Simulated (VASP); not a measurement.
# Re in VASP: single point with LDA

Aim: the single point of Re with LDA.

Program: VASP 6.6.1. These are calculated values, not measurements. Logs are shortened: lines on timing, memory, paths and dates and some standing lists are left out, and cuts for length are marked.

### 1 The cell of the first run

The cell holds a slab with vacuum, 1 atom: a = 3.288 Å, b = 3.288 Å, c = 14.000 Å, α = 90.00°, β = 90.00°, γ = 120.00°.

### 2 Single point, LDA, collinear spin

The input, INCAR:

```
SYSTEM = Re
PREC = Accurate ; ENCUT = 520
EDIFF = 1E-6 ; ISMEAR = -1
SIGMA = 0.1 ; LREAL = .False.
LASPH = .True. ; NELM = 150
ALGO = Normal ; ISIF = 2
LWAVE = .False. ; LCHARG = .False.
ISPIN = 2 ; MAGMOM = 2.27
LORBIT = 11 ; LMAXMIX = 4
NBANDS = 14
```

The input, KPOINTS:

```
regular mesh
0
Gamma
  19 19 1
  0 0 0
```

The input, POSCAR:

```
Re
1.0
    3.2880000000      0.0000000000      0.0000000000
   -1.6440000000      2.8474920000      0.0000000000
    0.0000000000      0.0000000000     14.0000000000
Re
1
Direct
    0.0000000000      0.0000000000      0.5000000000
```

Potentials or basis: VASP PAW LDA potentials, release 64 (Re).

Run with:

```console
cat potpaw_LDA.64/Re/POTCAR > POTCAR
mpirun -np 1 vasp_std > vasp.out
```

OUTCAR:

```text
SYSTEM = Re
   PREC = Accurate
   ENCUT = 520
   EDIFF = 1E-6
   ISMEAR = -1
   LREAL = .False.
   LASPH = .True.
   NELM = 150
   ISIF = 2
   ISPIN = 2
   LORBIT = 11

 ion  position               nearest neighbor table
   1  0.000  0.000  0.500-

  LATTYP: Found a hexagonal cell.
 ALAT       =     3.2880000000
 C/A-ratio  =     4.2579075426

  Lattice vectors:

 A1 = (   3.2880000000,   0.0000000000,   0.0000000000)
 A2 = (  -1.6440000000,   2.8474920000,   0.0000000000)
 A3 = (   0.0000000000,   0.0000000000,  14.0000000000)

Analysis of symmetry for initial positions (statically):
=====================================================================
 Subroutine PRICEL returns:
 Original cell was already a primitive cell.

 Routine SETGRP: Setting up the symmetry group for a
 hexagonal supercell.

 Subroutine GETGRP returns: Found 24 space group operations
 (whereof 24 operations were pure point group operations)
 out of a pool of 24 trial point group operations.

The static configuration has the point symmetry D_6h.

Analysis of symmetry for dynamics (positions and initial velocities):
=====================================================================
 Subroutine PRICEL returns:
 Original cell was already a primitive cell.

 Routine SETGRP: Setting up the symmetry group for a
 hexagonal supercell.

 Subroutine GETGRP returns: Found 24 space group operations
 (whereof 24 operations were pure point group operations)
 out of a pool of 24 trial point group operations.

The dynamic configuration has the point symmetry D_6h.

Analysis of structural, dynamic, and magnetic symmetry:
=====================================================================
 Subroutine PRICEL returns:
 Original cell was already a primitive cell.

 Routine SETGRP: Setting up the symmetry group for a
 hexagonal supercell.

 Subroutine GETGRP returns: Found 24 space group operations
 (whereof 24 operations were pure point group operations)
 out of a pool of 24 trial point group operations.

The overall configuration has the point symmetry D_6h.

 Subroutine INISYM returns: Found 24 space group operations
 (whereof 24 operations are pure point group operations),
 and found     1 'primitive' translations

----------------------------------------------------------------------------------------

                                     Primitive cell

  volume of cell :     131.0758

  direct lattice vectors                    reciprocal lattice vectors
     3.288000000  0.000000000  0.000000000     0.304136253  0.175593118  0.000000000
    -1.644000000  2.847492000  0.000000000     0.000000000  0.351186237  0.000000000
     0.000000000  0.000000000 14.000000000     0.000000000  0.000000000  0.071428571

  length of vectors
     3.288000000  3.288000409 14.000000000     0.351186281  0.351186237  0.071428571

  position of ions in fractional coordinates (direct lattice)
     0.000000000  0.000000000  0.500000000

  ion indices of the primitive-cell ions
   primitive index   ion index
                 1           1

----------------------------------------------------------------------------------------

 KPOINTS: regular mesh

Automatic generation of k-mesh.
 Grid dimensions read from file:
 generate k-points for:   19   19    1

 Generating k-lattice:

  Cartesian coordinates                     Fractional coordinates (reciprocal lattice)
     0.016007171  0.009241743  0.000000000     0.052631579  0.000000000  0.000000000
     0.000000000  0.018483486  0.000000000     0.000000000  0.052631579  0.000000000
     0.000000000  0.000000000  0.071428571     0.000000000  0.000000000  1.000000000

  Length of vectors
     0.018483488  0.018483486  0.071428571

  Shift w.r.t. Gamma in fractional coordinates (k-lattice)
     0.000000000  0.000000000  0.000000000

 Subroutine IBZKPT returns following result:
 ===========================================

 Found     40 irreducible k-points:

 Following reciprocal coordinates:
            Coordinates               Weight
  0.000000  0.000000  0.000000      1.000000
  0.052632  0.000000  0.000000      6.000000
  0.105263  0.000000  0.000000      6.000000
  0.157895 -0.000000  0.000000      6.000000
  0.210526 -0.000000  0.000000      6.000000
  0.263158  0.000000  0.000000      6.000000
[... 16 lines left out ...]
  0.263158  0.105263  0.000000     12.000000
  0.315789  0.105263  0.000000     12.000000
 [... further k-points ...]
   k-points           NKPTS =     40   k-points in BZ     NKDIM =     40   number of bands    NBANDS=     14
   number of dos      NEDOS =    301   number of ions     NIONS =      1
   total plane-waves  NPLWV =  62208
   dimension x,y,z NGX =    24 NGY =   24 NGZ =  108
   dimension x,y,z NGXF=    48 NGYF=   48 NGZF=  216
   ions per type =               1
   NGX,Y,Z   is equivalent  to a cutoff of  12.13, 12.13, 12.82 a.u.
   NGXF,Y,Z  is equivalent  to a cutoff of  24.27, 24.27, 25.65 a.u.
 SYSTEM =  Re
   PREC   = accura    normal or accurate (medium, high low for compatibility)
   ISTART =      0    job   : 0-new  1-cont  2-samecut
   ICHARG =      2    charge: 1-file 2-atom 10-const
   ISPIN  =      2    spin polarized calculation?
   LNONCOLLINEAR =      F non collinear calculations
   LSORBIT =      F    spin-orbit coupling
   LASPH  =      T    aspherical Exc in radial PAW
   ENCUT  =  520.0 eV  38.22 Ry    6.18 a.u.   6.11  6.11 26.03*2*pi/ulx,y,z
   NELM   =    150;   NELMIN=  2; NELMDL= -5     # of ELM steps
   EDIFF  = 0.1E-05   stopping-criterion for ELM
   LREAL  =      F    real-space projection
   EDIFFG = 0.1E-04   stopping-criterion for IOM
   NSW    =      0    number of steps for IOM
   IBRION =     -1    ionic relax: 0-MD 1-quasi-New 2-CG
   NFREE  =      0    steps in history (QN), initial steepest desc. (CG)
   ISIF   =      2    stress and relaxation
   ISYM   =      2    0-nonsym 1-usesym 2-fastsym
   POTIM  = 0.5000    time-step for ionic-motion
   TEBEG  =    0.0;   TEEND  =   0.0 temperature during run
   PSTRESS=    0.0 pullay stress
   NELECT =       7.0000    total number of electrons
   NUPDOWN=      -1.0000    fix difference up-down
   EMIN   =  10.00;   EMAX   =-10.00  energy-range for DOS
   EFERMI =   0.00;   METHOD = LEGACY
   ISMEAR =    -1;   SIGMA  =   0.10  broadening in eV -4-tet -1-fermi 0-gaus
   EFERMI_NEDOS =   21; number of points for ismear=-14 and -15
   IALGO  =     38    algorithm
   IMIX   =      4    mixing-type and parameters
     AMIX     =   0.40;   BMIX     =  1.00
     AMIX_MAG =   1.60;   BMIX_MAG =  1.00
  volume/ion in A,a.u.               =     131.08       884.54
  Fermi-wavevector in a.u.,A,eV,Ry     =   0.616500  1.165017  5.171204  0.380073
  Thomas-Fermi vector in A             =   1.674251
   LORBIT       =     11    0 simple, 1 ext, 2 COOP (PROOUT), +10 PAW based schemes
   GGA     = CA    functional components
   LHFCALC =     F    Hartree Fock is set to
   AEXX    =    0.0000 exact exchange contribution
   IVDW    =     0    specifies the selected vdW correction
   LEPSILON=     F    determine dielectric tensor
   LRPA    =     F    only Hartree local field effects (RPA)
 spin polarized calculation
  energy-cutoff  :      520.00
  volume of cell :      131.08
 maximum number of plane-waves:      3556
   NGX = 13   NGY = 13   NGZ = 53

 number of electron       7.0000001 magnetization       2.1133770

 Free energy of the ion-electron system (eV)
  ---------------------------------------------------
  ext. energy  EPLUGINS =         0.00000000
  ---------------------------------------------------
  free energy    TOTEN  =        -7.10759477 eV

  energy without entropy =       -7.00166442  energy(sigma->0) =       -7.05462960

 E-fermi :  -3.7764     XC(G=0):  -3.2487

 val. band max:       -3.7977329578   @ k =   0.4211  -0.0000   0.0000
 cond. band min:      -3.7702105435   @ k =   0.3158   0.0526   0.0000
 fundamental gap:      0.0275224143
 Fermi energy:        -3.7764098581

 spin component 1

 k-point     1 :       0.0000    0.0000    0.0000
  band No.  band energies     occupation
      1      -8.5467      1.00000
      2      -5.2347      1.00000
      3      -4.5260      0.99945
      4      -4.5260      0.99945
      5      -3.4263      0.02927
      6      -3.4263      0.02927
      7      -2.4964      0.00000
      8       1.1925      0.00000
      9       2.2814      0.00000
     10       2.7929      0.00000
     11       5.7041      0.00000
     12       6.6061      0.00000
     13       9.9026      0.00000
     14      10.7354      0.00000
[... 375 lines left out ...]
 k-point    24 :       0.3158    0.1053    0.0000
  band No.  band energies     occupation
      1      -6.2664      1.00000
      2      -5.2153      1.00000
      3      -4.6754      0.99988
      4      -4.3312      0.99612
      5      -3.9009      0.77649
      6      -2.2886      0.00000
      7       1.0529      0.00000
      8       2.5716      0.00000
      9       3.7047      0.00000
     10       4.9674      0.00000
     11       5.2377      0.00000
     12       6.7502      0.00000
     13       6.9150      0.00000
     14       8.3986      0.00000

 [... further k-points ...]

 spin component 2

 k-point     1 :       0.0000    0.0000    0.0000
  band No.  band energies     occupation
      1      -8.0389      1.00000
      2      -3.8018      0.56324
      3      -3.8018      0.56324
      4      -3.7158      0.35284
      5      -2.2644      0.00000
      6      -2.2644      0.00000
      7      -1.9167      0.00000
      8       1.3240      0.00000
      9       2.3884      0.00000
     10       2.9824      0.00000
     11       5.8447      0.00000
     12       6.8421      0.00000
     13      10.2049      0.00000
     14      10.9323      0.00000
[... 375 lines left out ...]
 k-point    24 :       0.3158    0.1053    0.0000
  band No.  band energies     occupation
      1      -5.6721      1.00000
      2      -4.2173      0.98798
      3      -3.8117      0.58730
      4      -2.9315      0.00021
      5      -2.7765      0.00005
      6      -1.5409      0.00000
      7       1.7590      0.00000
      8       3.2069      0.00000
      9       3.8382      0.00000
     10       5.1579      0.00000
     11       5.3743      0.00000
     12       7.2557      0.00000
     13       7.3030      0.00000
     14       8.5526      0.00000

 [... further k-points ...]
[... 5 lines left out ...]
  --------------------------------------------------------------------------------------
  -------------------------------------------------------------------------------------
  Total       -9.1259129     -9.1259159     -0.0109038      0.0000000      0.0000000      0.0000000
  in kB     -111.5487080   -111.5487450     -0.1332809      0.0000000      0.0000000      0.0000000
  external PRESSURE =     -74.4102446 kB  Pullay stress =       0.0000000 kB

 VOLUME and BASIS-vectors are now :
 -----------------------------------------------------------------------------
  energy-cutoff  :      520.00
  volume of cell :      131.08
      direct lattice vectors                 reciprocal lattice vectors
     3.288000000  0.000000000  0.000000000     0.304136253  0.175593118  0.000000000
    -1.644000000  2.847492000  0.000000000     0.000000000  0.351186237  0.000000000
     0.000000000  0.000000000 14.000000000     0.000000000  0.000000000  0.071428571

 POSITION                                       TOTAL-FORCE (eV/Angst)
 -----------------------------------------------------------------------------------
      0.00000      0.00000      7.00000        -0.000000      0.000000      0.000000
 -----------------------------------------------------------------------------------
    total drift:                               -0.000000     -0.000000      0.000000

  FREE ENERGIE OF THE ION-ELECTRON SYSTEM (eV)
  ---------------------------------------------------
  free  energy   TOTEN  =        -7.1075947740 eV

  energy  without entropy=       -7.0016644171  energy(sigma->0) =       -7.05462960

 total charge

# of ion       s       p       d       tot
------------------------------------------
    1        0.496   0.145   4.426   5.068

 magnetization (x)

# of ion       s       p       d       tot
------------------------------------------
    1        0.067   0.018   1.688   1.772
```

Run time: 1.9 min. Hardware: 1 thread of Intel Xeon Platinum 8375C at 2.90GHz (Ice Lake), shared host; peak memory 0.28 GiB.

What came out:

```yaml
Free_energy: -7.1076 eV
Net_moment: 2.11 μB per cell
Site_moments: Re +1.77 μB
Valence_electrons_inside_the_program's_atomic_spheres: Re 5.07
```

Caveat: spin-orbit coupling is left out, which moves the levels of the heavy elements.
